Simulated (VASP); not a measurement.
# SF₄: convergence, excitations by TDDFT

SF₄, molecule in box, 5 atoms in the cell. PBE0, TDDFT by the Casida equation; PAW potentials F, S (PBE set). VASP 6.6.1.

Wanted: first excitation within 0.05 eV.

Kernel: hybrid exchange.

POSCAR of the starting run:
```
SF4
1.0
   12.0000000000      0.0000000000      0.0000000000
    0.0000000000     12.0000000000      0.0000000000
    0.0000000000      0.0000000000     12.0000000000
F S
4 1
Direct
    0.4532333340      0.4810016690      0.5977349980
    0.6280583340      0.4615016665      0.5409516680
    0.3799916640      0.4935600023      0.4284849980
    0.5333833340      0.5937183298      0.4530766680
    0.5053333340      0.4702183323      0.4797516680
```

The series start from Conduction bands in the pairs: 36; Valence bands in the pairs: 12; Vacuum around the molecule (Å): 9; Plane-wave cutoff (eV): 400. Each series keeps the choices made before it, and each single choice may use up half of a tolerance. Times cover all steps of a run.

## Conduction bands in the pairs

| Conduction bands in the pairs | First excitation (eV) | Time (s) |
|---|---|---|
| 4 | 7.074 | 85 |
| 12 | 7.052 | 85 |
| 24 | 7.035 | 86 |
| 36 | 7.026 | 86 |
| 60 | 7.014 | 121 |
| 100 (reference) | 6.982 | 161 |

Chosen: 100; the next looser run is off by more than half of the tolerance, so convergence isn't shown beyond this value.

## Valence bands in the pairs

| Valence bands in the pairs | First excitation (eV) | Time (s) |
|---|---|---|
| 1 | 7.360 | 159 |
| 3 | 7.317 | 160 |
| 6 | 7.176 | 160 |
| 12 (reference) | 6.982 | 161 |

Chosen: 12; the next looser run is off by more than half of the tolerance, so convergence isn't shown beyond this value.

## Vacuum around the molecule (Å)

| Vacuum around the molecule (Å) | First excitation (eV) | Time (s) |
|---|---|---|
| 6 | 6.965 | 48 |
| 9 (reference) | 6.982 | 161 |
| 12 | no result | 380 |

Chosen: 6, the loosest value from which every tighter one stays within half of the tolerance (runs without a result left aside).

## Plane-wave cutoff (eV)

| Plane-wave cutoff (eV) | First excitation (eV) | Time (s) |
|---|---|---|
| 280 | 7.119 | 32 |
| 340 | 7.013 | 38 |
| 400 | 6.965 | 48 |
| 480 (reference) | 6.951 | 73 |

Chosen: 400, the loosest value from which every tighter one stays within half of the tolerance.

## All choices together

| Input | First excitation (eV) | Time (s) |
|---|---|---|
| one pair of orbitals (naive) | 7.370 | 85 |
| chosen settings | 6.965 | 48 |
| reference settings throughout | 6.964 | 282 |

The chosen settings stay within the tolerance of the reference run, but the reference itself isn't shown to be converged in: Conduction bands in the pairs, Valence bands in the pairs.

## The input

INCAR.step1:
```
EDIFF = 1E-5 ; ENCUT = 400
ISMEAR = 0 ; LASPH = T
LCHARG = F ; LWAVE = T
NBANDS = 121 ; PREC = Accurate
SIGMA = 0.02
```

INCAR.step2:
```
AEXX = 0.25 ; ALGO = Normal
CSHIFT = 0.1 ; EDIFF = 1E-7
ENCUT = 400 ; GGA = PE
HFRCUT = -1 ; ISMEAR = 0
ISTART = 1 ; LASPH = T
LCHARG = F ; LHFCALC = T
LOPTICS = T ; LWAVE = T
NBANDS = 121 ; NEDOS = 2000
PREC = Accurate ; PRECFOCK = Fast
SIGMA = 0.02
```

INCAR.step3:
```
AEXX = 0.25 ; ALGO = TDHF
ANTIRES = 0 ; CSHIFT = 0.15
EDIFF = 1E-7 ; ENCUT = 400
ENCUTGW = 150 ; GGA = PE
HFRCUT = -1 ; IBSE = 2
ISMEAR = 0 ; ISTART = 1
LADDER = T ; LASPH = T
LCHARG = F ; LFXC = T
LHARTREE = T ; LHFCALC = T
LWAVE = F ; NBANDS = 124
NBANDSO = 12 ; NBANDSV = 100
NBSEEIG = 6 ; NOMEGA = 1000
OMEGAMAX = 25 ; PREC = Accurate
PRECFOCK = Fast ; SIGMA = 0.02
```

KPOINTS:
```
k-points
0
Gamma
  1 1 1
```

POSCAR:
```
SF4
1.0
    9.0000000000      0.0000000000      0.0000000000
    0.0000000000      9.0000000000      0.0000000000
    0.0000000000      0.0000000000      9.0000000000
F S
4 1
Direct
    0.4376444453      0.4746688920      0.6303133307
    0.6707444453      0.4486688887      0.5546022240
    0.3399888853      0.4914133364      0.4046466640
    0.5445111120      0.6249577731      0.4374355573
    0.5071111120      0.4602911098      0.4730022240
```

Commands (each step's output is kept before the next begins):
```
cat potpaw_PBE.64/F/POTCAR potpaw_PBE.64/S/POTCAR > POTCAR
cp INCAR.step1 INCAR
mpirun -np 4 vasp_gam > vasp.out
cp INCAR.step2 INCAR
mpirun -np 4 vasp_gam > vasp.out
cp INCAR.step3 INCAR
mpirun -np 4 vasp_gam > vasp.out
```

The chosen input took VASP 6.6.1 48 s on 4 cores (AMD EPYC 9R45 (Zen 5)), a shared host.
